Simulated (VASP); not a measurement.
All values below come from SCAN meta-GGA, VASP's PBE PAW potentials (set 64) (plane waves; VASP).

VASP input:

### INCAR
```
SYSTEM  =  Mg
PREC  =  Accurate; ENCUT  =  520; LREAL  =  .FALSE.
LASPH  =  .TRUE.
EDIFF  =  1E-6; NELM  =  100; ALGO  =  Normal
LMIXTAU  =  .TRUE.
ISMEAR  =  1; SIGMA  =  0.1
METAGGA  =  SCAN
IBRION  =  2; NSW  =  60; ISIF  =  3
EDIFFG  =  -0.01
LWAVE  =  .FALSE.; LCHARG  =  .FALSE.
```

### POSCAR
```
Mg
1
    1.6050000000    -2.7799420000     0.0000000000
    1.6050000000     2.7799420000     0.0000000000
    0.0000000000     0.0000000000     5.2100000000
Mg
2
Direct
  0.3333330000   0.6666670000   0.2500000000
  0.6666670000   0.3333330000   0.7500000000
```

### KPOINTS
```
Automatic mesh
0
Gamma
12 12 7
0 0 0
```

POTCAR, in this order: Mg (PBE.64 set). Program: vasp_std.

The run wrote:

OSZICAR:
```
       N       E                     dE             d eps       ncg     rms          rms(c)
DAV:   1    -0.719321359661E+01   -0.71932E+01   -0.13289E+03   918   0.486E+02
DAV:   2    -0.998696773164E+01   -0.27938E+01   -0.24923E+01  1248   0.286E+01
DAV:   3    -0.100113329079E+02   -0.24365E-01   -0.24309E-01  1308   0.344E+00
DAV:   4    -0.100114043025E+02   -0.71395E-04   -0.71394E-04  1266   0.162E-01
DAV:   5    -0.100114047040E+02   -0.40149E-06   -0.40154E-06  1314   0.100E-02    0.958E-01
DAV:   6    -0.992316298568E+01    0.88242E-01   -0.72024E-02   966   0.230E+00    0.660E-01
DAV:   7    -0.100289098926E+02   -0.10575E+00   -0.37061E-01   918   0.594E+00    0.185E-01
DAV:   8    -0.993638490061E+01    0.92525E-01   -0.14330E-01   912   0.346E+00    0.946E-02
DAV:   9    -0.993023420963E+01    0.61507E-02   -0.15669E-01   966   0.257E+00    0.120E-01
DAV:  10    -0.992790371943E+01    0.23305E-02   -0.51026E-02   954   0.156E+00    0.434E-02
DAV:  11    -0.993247736840E+01   -0.45736E-02   -0.68943E-02   948   0.175E+00    0.117E-01
DAV:  12    -0.992807439023E+01    0.44030E-02   -0.13961E-02   948   0.859E-01    0.529E-02
DAV:  13    -0.992997450195E+01   -0.19001E-02   -0.13235E-02   924   0.119E+00    0.486E-02
DAV:  14    -0.992976897848E+01    0.20552E-03   -0.25691E-04  1194   0.128E-01    0.471E-02
DAV:  15    -0.992925701502E+01    0.51196E-03   -0.21171E-04   984   0.125E-01    0.435E-02
DAV:  16    -0.992804104592E+01    0.12160E-02   -0.30521E-03   924   0.542E-01    0.297E-02
DAV:  17    -0.992792405058E+01    0.11700E-03   -0.43037E-03   942   0.626E-01    0.209E-02
DAV:  18    -0.992803360738E+01   -0.10956E-03   -0.28566E-04  1002   0.189E-01    0.160E-02
DAV:  19    -0.992764442352E+01    0.38918E-03   -0.18388E-03   936   0.314E-01    0.645E-03
DAV:  20    -0.992763199367E+01    0.12430E-04   -0.30990E-04   948   0.224E-01    0.911E-03
DAV:  21    -0.992761989814E+01    0.12096E-04   -0.78619E-05   954   0.782E-02    0.688E-03
DAV:  22    -0.992762412658E+01   -0.42284E-05   -0.45436E-05   978   0.883E-02    0.452E-03
DAV:  23    -0.992762095504E+01    0.31715E-05   -0.79787E-05   930   0.117E-01    0.474E-03
DAV:  24    -0.992761820134E+01    0.27537E-05   -0.12522E-05   954   0.435E-02    0.214E-03
DAV:  25    -0.992761805123E+01    0.15011E-06   -0.84822E-06   936   0.470E-02
   1 F= -.99276181E+01 E0= -.99275601E+01  d E =-.992762E+01
       N       E                     dE             d eps       ncg     rms          rms(c)
DAV:   1    -0.993646436582E+01   -0.88462E-02   -0.39305E-02  1110   0.138E+00    0.611E-02
DAV:   2    -0.993688811045E+01   -0.42374E-03   -0.40021E-02   924   0.127E+00    0.627E-02
DAV:   3    -0.993499215072E+01    0.18960E-02   -0.78421E-03   924   0.589E-01    0.311E-02
DAV:   4    -0.993613804687E+01   -0.11459E-02   -0.46784E-03   936   0.596E-01    0.299E-02
DAV:   5    -0.993502404503E+01    0.11140E-02   -0.95553E-03   924   0.818E-01    0.717E-03
DAV:   6    -0.993502940856E+01   -0.53635E-05   -0.25082E-04   954   0.197E-01    0.102E-02
DAV:   7    -0.993497854192E+01    0.50867E-04   -0.16000E-04   912   0.128E-01    0.641E-03
DAV:   8    -0.993495405653E+01    0.24485E-04   -0.19984E-04   918   0.178E-01    0.135E-03
DAV:   9    -0.993494419802E+01    0.98585E-05   -0.67694E-05   912   0.110E-01    0.110E-03
DAV:  10    -0.993494204040E+01    0.21576E-05   -0.26554E-06  1014   0.207E-02    0.695E-04
DAV:  11    -0.993494321548E+01   -0.11751E-05   -0.26571E-07   546   0.864E-03    0.598E-04
DAV:  12    -0.993494136886E+01    0.18466E-05   -0.60130E-06   924   0.368E-02    0.597E-04
DAV:  13    -0.993494161808E+01   -0.24922E-06   -0.35805E-06   924   0.277E-02
   2 F= -.99349416E+01 E0= -.99349542E+01  d E =-.732357E-02
       N       E                     dE             d eps       ncg     rms          rms(c)
DAV:   1    -0.993577088197E+01   -0.82951E-03   -0.52361E-03  1098   0.502E-01    0.229E-02
DAV:   2    -0.993580675105E+01   -0.35869E-04   -0.66899E-03   924   0.508E-01    0.239E-02
DAV:   3    -0.993549312666E+01    0.31362E-03   -0.13801E-03   924   0.245E-01    0.109E-02
DAV:   4    -0.993571854134E+01   -0.22541E-03   -0.10443E-03   924   0.260E-01    0.129E-02
DAV:   5    -0.993549173727E+01    0.22680E-03   -0.15887E-03   924   0.307E-01    0.171E-03
DAV:   6    -0.993549783554E+01   -0.60983E-05   -0.53207E-05  1032   0.662E-02    0.400E-03
DAV:   7    -0.993548910795E+01    0.87276E-05   -0.17312E-05   930   0.365E-02    0.243E-03
DAV:   8    -0.993549054937E+01   -0.14414E-05   -0.17431E-05   912   0.569E-02    0.133E-03
DAV:   9    -0.993548379638E+01    0.67530E-05   -0.24015E-05   912   0.826E-02    0.279E-04
DAV:  10    -0.993548349298E+01    0.30340E-06   -0.38624E-06   912   0.350E-02
   3 F= -.99354835E+01 E0= -.99355084E+01  d E =-.786544E-02
       N       E                     dE             d eps       ncg     rms          rms(c)
DAV:   1    -0.993576699577E+01   -0.28320E-03   -0.98174E-04  1236   0.183E-01    0.107E-02
DAV:   2    -0.993576376497E+01    0.32308E-05   -0.31866E-05   990   0.458E-02    0.679E-03
DAV:   3    -0.993579327473E+01   -0.29510E-04   -0.25013E-04   924   0.136E-01    0.462E-03
DAV:   4    -0.993576380506E+01    0.29470E-04   -0.13620E-04   924   0.103E-01    0.900E-04
DAV:   5    -0.993576544294E+01   -0.16379E-05   -0.12426E-06  1038   0.133E-02    0.880E-04
DAV:   6    -0.993576784627E+01   -0.24033E-05   -0.26007E-06   936   0.237E-02    0.687E-04
DAV:   7    -0.993576260833E+01    0.52379E-05   -0.28558E-05   912   0.831E-02    0.748E-04
DAV:   8    -0.993576187053E+01    0.73780E-06   -0.12814E-05   912   0.556E-02    0.441E-04
DAV:   9    -0.993576258520E+01   -0.71466E-06   -0.83679E-08   456   0.394E-03
   4 F= -.99357626E+01 E0= -.99358317E+01  d E =-.279092E-03
       N       E                     dE             d eps       ncg     rms          rms(c)
DAV:   1    -0.993583422117E+01   -0.72351E-04   -0.93486E-04  1236   0.179E-01    0.903E-03
DAV:   2    -0.993583239463E+01    0.18265E-05   -0.15519E-05  1008   0.278E-02    0.606E-03
DAV:   3    -0.993585497996E+01   -0.22585E-04   -0.18898E-04   918   0.101E-01    0.398E-03
DAV:   4    -0.993583375089E+01    0.21229E-04   -0.77735E-05   912   0.609E-02    0.948E-04
DAV:   5    -0.993583338166E+01    0.36923E-06   -0.11783E-06   960   0.955E-03
   5 F= -.99358334E+01 E0= -.99359384E+01  d E =-.349889E-03
       N       E                     dE             d eps       ncg     rms          rms(c)
DAV:   1    -0.993583921432E+01   -0.54634E-05   -0.42467E-05  1230   0.408E-02    0.225E-03
DAV:   2    -0.993583510076E+01    0.41136E-05   -0.10243E-05   918   0.406E-02    0.103E-03
DAV:   3    -0.993584476397E+01   -0.96632E-05   -0.45668E-05   912   0.876E-02    0.120E-03
DAV:   4    -0.993583773195E+01    0.70320E-05   -0.16604E-05   912   0.494E-02    0.442E-04
DAV:   5    -0.993583589860E+01    0.18333E-05   -0.53055E-06   912   0.303E-02    0.385E-04
DAV:   6    -0.993583573307E+01    0.16553E-06   -0.31490E-08   474   0.175E-03
   6 F= -.99358357E+01 E0= -.99359358E+01  d E =-.352240E-03
```

**OUTCAR**
```
------------------------ aborting loop because EDIFF is reached ----------------------------------------
  FORCE on cell =-STRESS in cart. coord.  units (eV):
  Direction    XX          YY          ZZ          XY          YZ          ZX
  --------------------------------------------------------------------------------------
  Total        0.0123231      0.0123231      0.0130388      0.0000000      0.0000000      0.0000000
  in kB        0.4404062      0.4404064      0.4659852      0.0000000      0.0000000      0.0000000
  external PRESSURE =       0.4489326 kB  Pullay stress =       0.0000000 kB
  volume of cell :       44.83
      direct lattice vectors                 reciprocal lattice vectors
     1.593555871 -2.760120177 -0.000000000     0.313763709 -0.181151533  0.000000000
     1.593555871  2.760120177  0.000000000     0.313763709  0.181151533  0.000000000
    -0.000000000  0.000000000  5.096268960     0.000000000 -0.000000000  0.196221983
 POSITION                                       TOTAL-FORCE (eV/Angst)
 -----------------------------------------------------------------------------------
      1.59356      0.92004      1.27407         0.000000      0.000000      0.000000
      1.59356     -0.92004      3.82220        -0.000000     -0.000000      0.000000
 -----------------------------------------------------------------------------------
    total drift:                                0.000001     -0.000007      0.000001
  FREE ENERGIE OF THE ION-ELECTRON SYSTEM (eV)
  ---------------------------------------------------
  free  energy   TOTEN  =        -9.9358357331 eV

  energy  without entropy=       -9.9361360583  energy(sigma->0) =       -9.93593584

 reached required accuracy - stopping structural energy minimisation
```
(Selected blocks of OUTCAR.)

CONTCAR:
```
Mg
   1.00000000000000
     1.5935558708390594   -2.7601201770573329   -0.0000000000000000
     1.5935558708390594    2.7601201770573329    0.0000000000000000
    -0.0000000000000000    0.0000000000000000    5.0962689601473379
  Mg
     2
Direct
     0.3333330000000032    0.6666669999999968    0.2500000000000000
     0.6666669999999968    0.3333330000000032    0.7500000000000000
```

Energy and stress use the plane-wave basis of the starting cell.

The compound is Mg in the hcp structure. This run relaxes it. Symmetry was kept, so distortions that lower it aren't found.
